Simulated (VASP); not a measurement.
# AlP (F-43m) in VASP: single point with HSE06

Aim: the single point of AlP with HSE06.

Everything below comes from runs of VASP 6.6.1. Logs are shortened: lines on timing, memory, paths and dates and some standing lists are left out, and cuts for length are marked.

**1. The cell of the first run**

It takes space group F-43m (No. 216, cubic). Conventional cell: a = 5.457 Å, b = 5.457 Å, c = 5.457 Å, α = 90.00°, β = 90.00°, γ = 90.00°. Within 3.1 Å of Al (site symmetry -43m) lie 4 P at 2.36 Å. Within 3.1 Å of P (site symmetry -43m) lie 4 Al at 2.36 Å.

**2. Single point, HSE06**

The input, POSCAR:

```
AlP
1.0
    0.0000000000      2.7285000000      2.7285000000
    2.7285000000      0.0000000000      2.7285000000
    2.7285000000      2.7285000000      0.0000000000
Al P
1 1
Direct
    0.0000000000      0.0000000000      0.0000000000
    0.2500000000      0.2500000000      0.2500000000
```

The input, INCAR.step1:

```
PREC = Accurate
ENCUT = 400
EDIFF = 1E-5
ISMEAR = -1
SIGMA = 0.02
LREAL = F
LASPH = T
NELM = 120
ALGO = Normal
ISIF = 2
LWAVE = T
GGA = PE
NBANDS = 11
GGA_COMPAT = F
LUSENCCL = F
```

The input, INCAR.step2:

```
PREC = Accurate
ENCUT = 400
EDIFF = 1E-6
ISMEAR = -1
SIGMA = 0.02
LREAL = F
LASPH = T
NELM = 120
ALGO = Normal
ISIF = 2
LWAVE = F
LCHARG = T
GGA = PE
LHFCALC = T
HFSCREEN = 0.2079
PRECFOCK = Normal
LELF = T
LVHAR = T
ISTART = 1
NBANDS = 11
GGA_COMPAT = F
LUSENCCL = F
```

The input, KPOINTS:

```
Automatic mesh
0
Gamma
  8 8 8
```

Potentials or basis: VASP PAW PBE potentials, release 64 (Al, P).

Launch:

```console
$ cat potpaw_PBE.64/Al/POTCAR potpaw_PBE.64/P/POTCAR > POTCAR
$ cp INCAR.step1 INCAR
$ mpirun -np 1 vasp_std > vasp.out
$ cp INCAR.step2 INCAR
$ mpirun -np 1 vasp_std > vasp.out
```

OUTCAR:

```text
PREC = Accurate
   ENCUT = 400
   EDIFF = 1E-6
   ISMEAR = -1
   LREAL = F
   LASPH = T
   NELM = 120
   ISIF = 2
   GGA = PE
   LHFCALC = T
   HFSCREEN = 0.2079
   PRECFOCK = Normal
   ISTART = 1

 ion  position               nearest neighbor table
   1  0.000  0.000  0.000-   2 2.36   2 2.36   2 2.36   2 2.36
   2  0.250  0.250  0.250-   1 2.36   1 2.36   1 2.36   1 2.36

  LATTYP: Found a face centered cubic cell.
 ALAT       =     5.4570000000

  Lattice vectors:

 A1 = (   0.0000000000,   2.7285000000,   2.7285000000)
 A2 = (   2.7285000000,   0.0000000000,   2.7285000000)
 A3 = (   2.7285000000,   2.7285000000,   0.0000000000)

Analysis of symmetry for initial positions (statically):
=====================================================================
 Subroutine PRICEL returns:
 Original cell was already a primitive cell.

 Routine SETGRP: Setting up the symmetry group for a
 face centered cubic supercell.

 Subroutine GETGRP returns: Found 24 space group operations
 (whereof 24 operations were pure point group operations)
 out of a pool of 48 trial point group operations.

The static configuration has the point symmetry T_d .

Analysis of symmetry for dynamics (positions and initial velocities):
=====================================================================
 Subroutine PRICEL returns:
 Original cell was already a primitive cell.

 Routine SETGRP: Setting up the symmetry group for a
 face centered cubic supercell.

 Subroutine GETGRP returns: Found 24 space group operations
 (whereof 24 operations were pure point group operations)
 out of a pool of 48 trial point group operations.

The dynamic configuration has the point symmetry T_d .

 Subroutine INISYM returns: Found 24 space group operations
 (whereof 24 operations are pure point group operations),
 and found     1 'primitive' translations

----------------------------------------------------------------------------------------

                                     Primitive cell

  volume of cell :      40.6258

  direct lattice vectors                    reciprocal lattice vectors
     0.000000000  2.728500000  2.728500000    -0.183250870  0.183250870  0.183250870
     2.728500000  0.000000000  2.728500000     0.183250870 -0.183250870  0.183250870
     2.728500000  2.728500000  0.000000000     0.183250870  0.183250870 -0.183250870

  length of vectors
     3.858681705  3.858681705  3.858681705     0.317399818  0.317399818  0.317399818

  position of ions in fractional coordinates (direct lattice)
     0.000000000  0.000000000  0.000000000
     0.250000000  0.250000000  0.250000000

  ion indices of the primitive-cell ions
   primitive index   ion index
                 1           1
                 2           2

----------------------------------------------------------------------------------------

 KPOINTS: Automatic mesh

Automatic generation of k-mesh.
 Grid dimensions read from file:
 generate k-points for:    8    8    8

 Generating k-lattice:

  Cartesian coordinates                     Fractional coordinates (reciprocal lattice)
    -0.022906359  0.022906359  0.022906359     0.125000000  0.000000000  0.000000000
     0.022906359 -0.022906359  0.022906359     0.000000000  0.125000000  0.000000000
     0.022906359  0.022906359 -0.022906359     0.000000000  0.000000000  0.125000000

  Length of vectors
     0.039674977  0.039674977  0.039674977

  Shift w.r.t. Gamma in fractional coordinates (k-lattice)
     0.000000000  0.000000000  0.000000000

 Subroutine IBZKPT returns following result:
 ===========================================

 Found     29 irreducible k-points:

 Following reciprocal coordinates:
            Coordinates               Weight
  0.000000  0.000000  0.000000      1.000000
  0.125000  0.000000  0.000000      8.000000
  0.250000  0.000000  0.000000      8.000000
  0.375000  0.000000  0.000000      8.000000
  0.500000  0.000000  0.000000      4.000000
  0.125000  0.125000  0.000000      6.000000
[... 16 lines left out ...]
  0.500000  0.250000  0.125000     48.000000
 -0.375000  0.250000  0.125000     24.000000
 [... further k-points ...]
   k-points           NKPTS =     29   k-points in BZ     NKDIM =    512   number of bands    NBANDS=     11
   number of dos      NEDOS =    301   number of ions     NIONS =      2
   total plane-waves  NPLWV =  21952
   dimension x,y,z NGX =    28 NGY =   28 NGZ =   28
   dimension x,y,z NGXF=    56 NGYF=   56 NGZF=   56
   ions per type =               1   1
   NGX,Y,Z   is equivalent  to a cutoff of  12.06, 12.06, 12.06 a.u.
   NGXF,Y,Z  is equivalent  to a cutoff of  24.13, 24.13, 24.13 a.u.
 SYSTEM =  unknown system
   PREC   = accura    normal or accurate (medium, high low for compatibility)
   ISTART =      1    job   : 0-new  1-cont  2-samecut
   ICHARG =      0    charge: 1-file 2-atom 10-const
   ISPIN  =      1    spin polarized calculation?
   LNONCOLLINEAR =      F non collinear calculations
   LSORBIT =      F    spin-orbit coupling
   LASPH  =      T    aspherical Exc in radial PAW
   ENCUT  =  400.0 eV  29.40 Ry    5.42 a.u.   6.29  6.29  6.29*2*pi/ulx,y,z
   NELM   =    120;   NELMIN=  2; NELMDL=  0     # of ELM steps
   EDIFF  = 0.1E-05   stopping-criterion for ELM
   LREAL  =      F    real-space projection
   EDIFFG = 0.1E-04   stopping-criterion for IOM
   NSW    =      0    number of steps for IOM
   IBRION =     -1    ionic relax: 0-MD 1-quasi-New 2-CG
   NFREE  =      0    steps in history (QN), initial steepest desc. (CG)
   ISIF   =      2    stress and relaxation
   ISYM   =      3    0-nonsym 1-usesym 2-fastsym
   POTIM  = 0.5000    time-step for ionic-motion
   TEBEG  =    0.0;   TEEND  =   0.0 temperature during run
   PSTRESS=    0.0 pullay stress
   NELECT =       8.0000    total number of electrons
   NUPDOWN=      -1.0000    fix difference up-down
   EMIN   =  10.00;   EMAX   =-10.00  energy-range for DOS
   EFERMI =   0.00;   METHOD = LEGACY
   ISMEAR =    -1;   SIGMA  =   0.02  broadening in eV -4-tet -1-fermi 0-gaus
   EFERMI_NEDOS =   21; number of points for ismear=-14 and -15
   IALGO  =     38    algorithm
   IMIX   =      1    mixing-type and parameters
     AMIX     =   0.40;   BMIX     =  1.00
     AMIX_MAG =   1.60;   BMIX_MAG =  1.00
  volume/ion in A,a.u.               =      20.31       137.08
  Fermi-wavevector in a.u.,A,eV,Ry     =   0.952440  1.799850 12.342410  0.907142
  Thomas-Fermi vector in A             =   2.081003
   LORBIT       =      0    0 simple, 1 ext, 2 COOP (PROOUT), +10 PAW based schemes
   GGA     = PE    functional components
   LHFCALC =     T    Hartree Fock is set to
   PRECFOCK=normal    Normal, Fast or Accurate (Low or Medium for compatibility)
   ENCUT4O =  -1.0   cutoff for four orbital integrals eV
   NKREDX  =     1    reduce k-point grid by
   NKREDY  =     1    reduce k-point grid by
   NKREDZ  =     1    reduce k-point grid by
   AEXX    =    0.2500 exact exchange contribution
   HFSCREEN=    0.2079 screening length (either q_TF or 0.3 A-1)
   HFSCREENC=   0.2079 screening length for correlation (either q_TF or 0.3 A-1)
   ENCUTFOCK=  -1.0 apply spherical cutoff to Coloumb kernel
   IVDW    =     0    specifies the selected vdW correction
   LEPSILON=     F    determine dielectric tensor
   LRPA    =     F    only Hartree local field effects (RPA)
 non-spin polarized calculation
  energy-cutoff  :      400.00
  volume of cell :       40.63
 maximum number of plane-waves:       754
 NGX is ok and might be reduce to    28
  NGX = 20; NGY = 20; NGZ = 20

 number of electron       8.0000000 magnetization

 Free energy of the ion-electron system (eV)
  ---------------------------------------------------
  ext. energy  EPLUGINS =         0.00000000
  ---------------------------------------------------
  free energy    TOTEN  =       -12.00388714 eV

  energy without entropy =      -12.00388714  energy(sigma->0) =      -12.00388714

 E-fermi :   4.5395     XC(G=0):  -7.6898

 val. band max:        4.1180219269   @ k =   0.0000   0.0000   0.0000
 cond. band min:       6.3817611901   @ k =   0.5000   0.5000   0.0000
 fundamental gap:      2.2637392632
 Fermi energy:         4.5394709066

 k-point     1 :       0.0000    0.0000    0.0000
  band No.  band energies     occupation
      1      -8.6675      2.00000
      2       4.1180      2.00000
      3       4.1180      2.00000
      4       4.1180      2.00000
      5       8.3556      0.00000
      6       9.6119      0.00000
      7       9.6119      0.00000
      8       9.6119      0.00000
      9      14.1399      0.00000
     10      14.1399      0.00000
     11      15.4994      0.00000

 k-point     2 :       0.1250    0.0000    0.0000
  band No.  band energies     occupation
      1      -8.4763      2.00000
      2       2.8183      2.00000
      3       3.9577      2.00000
      4       3.9577      2.00000
      5       8.7539      0.00000
      6       9.9185      0.00000
      7       9.9185      0.00000
      8      10.1760      0.00000
      9      13.5966      0.00000
     10      13.5966      0.00000
     11      16.1560      0.00000

 k-point     3 :       0.2500    0.0000    0.0000
  band No.  band energies     occupation
      1      -7.9375      2.00000
      2       0.6527      2.00000
      3       3.6336      2.00000
      4       3.6336      2.00000
      5       8.3243      0.00000
      6      10.2429      0.00000
      7      10.2429      0.00000
      8      12.1475      0.00000
      9      13.5736      0.00000
     10      13.5736      0.00000
     11      15.5638      0.00000

 k-point     4 :       0.3750    0.0000    0.0000
  band No.  band energies     occupation
      1      -7.2117      2.00000
      2      -1.1933      2.00000
      3       3.3698      2.00000
      4       3.3698      2.00000
      5       7.9196      0.00000
      6      10.0273      0.00000
      7      10.0273      0.00000
      8      13.3647      0.00000
      9      15.0738      0.00000
     10      15.0738      0.00000
     11      15.9498      0.00000

 k-point     5 :       0.5000    0.0000    0.0000
  band No.  band energies     occupation
      1      -6.7994      2.00000
      2      -1.9951      2.00000
      3       3.2732      2.00000
      4       3.2732      2.00000
      5       7.7748      0.00000
      6       9.8703      0.00000
      7       9.8703      0.00000
      8      13.4228      0.00000
      9      17.0131      0.00000
     10      17.0131      0.00000
     11      17.2385      0.00000
[... 211 lines left out ...]
 k-point    21 :       0.5000    0.5000    0.0000
  band No.  band energies     occupation
      1      -6.0586      2.00000
      2      -1.7547      2.00000
      3       1.7935      2.00000
      4       1.7935      2.00000
      5       6.3818      0.00000
      6       7.3477      0.00000
      7      16.6100      0.00000
      8      16.6100      0.00000
      9      17.6044      0.00000
     10      17.6181      0.00000
     11      17.6181      0.00000

 k-point    22 :       0.3750    0.2500    0.1250
  band No.  band energies     occupation
      1      -7.4806      2.00000
      2       0.2904      2.00000
      3       2.0584      2.00000
      4       3.1252      2.00000
      5       8.8268      0.00000
      6       9.9246      0.00000
      7      10.5156      0.00000
      8      12.0335      0.00000
      9      13.6312      0.00000
     10      16.2323      0.00000
     11      18.3707      0.00000

 k-point    23 :       0.5000    0.2500    0.1250
  band No.  band energies     occupation
      1      -6.8149      2.00000
      2      -0.9608      2.00000
      3       1.4386      2.00000
      4       2.7062      2.00000
      5       8.9359      0.00000
      6       9.8430      0.00000
      7      11.1878      0.00000
      8      12.3336      0.00000
      9      14.8476      0.00000
     10      16.7953      0.00000
     11      18.2382      0.00000

 k-point    24 :      -0.3750    0.2500    0.1250
  band No.  band energies     occupation
      1      -6.4497      2.00000
      2      -1.5914      2.00000
      3       1.2917      2.00000
      4       2.4993      2.00000
      5       8.9331      0.00000
      6       9.5539      0.00000
      7      12.1112      0.00000
      8      12.9553      0.00000
      9      14.3499      0.00000
     10      16.8594      0.00000
     11      18.2680      0.00000

 [... further k-points ...]

------------------------ aborting loop because EDIFF is reached ----------------------------------------

  FORCE on cell =-STRESS in cart. coord.  units (eV):
  Direction    XX          YY          ZZ          XY          YZ          ZX
  --------------------------------------------------------------------------------------
  -------------------------------------------------------------------------------------
  Total        0.1764003      0.1764003      0.1764003     -0.0000000     -0.0000000     -0.0000000
  in kB        6.9567766      6.9567766      6.9567766     -0.0000000     -0.0000000     -0.0000000
  external PRESSURE =       6.9567766 kB  Pullay stress =       0.0000000 kB

 VOLUME and BASIS-vectors are now :
 -----------------------------------------------------------------------------
  energy-cutoff  :      400.00
  volume of cell :       40.63
      direct lattice vectors                 reciprocal lattice vectors
     0.000000000  2.728500000  2.728500000    -0.183250870  0.183250870  0.183250870
     2.728500000  0.000000000  2.728500000     0.183250870 -0.183250870  0.183250870
     2.728500000  2.728500000  0.000000000     0.183250870  0.183250870 -0.183250870

 POSITION                                       TOTAL-FORCE (eV/Angst)
 -----------------------------------------------------------------------------------
      0.00000      0.00000      0.00000         0.000000      0.000000     -0.000000
      1.36425      1.36425      1.36425        -0.000000     -0.000000      0.000000
 -----------------------------------------------------------------------------------
    total drift:                                0.000025     -0.000011      0.000011

  FREE ENERGIE OF THE ION-ELECTRON SYSTEM (eV)
  ---------------------------------------------------
  free  energy   TOTEN  =       -12.0038871446 eV

  energy  without entropy=      -12.0038871446  energy(sigma->0) =      -12.00388714
```

It took 53 min on 1 × NVIDIA H100 80GB with 1 thread of AMD EPYC 7R13 (Zen 3), shared host; peak memory 1.2 GiB.

Results:

```yaml
Free_energy: -12.0039 eV
Pressure: 0.7 GPa
Band_gap_on_the_k_mesh: 2.26 eV (least direct gap 4.24 eV)
```

Caveat: the PAW data sets were made with another functional, which shifts forces and pressure a little. A k mesh can miss the band edges.
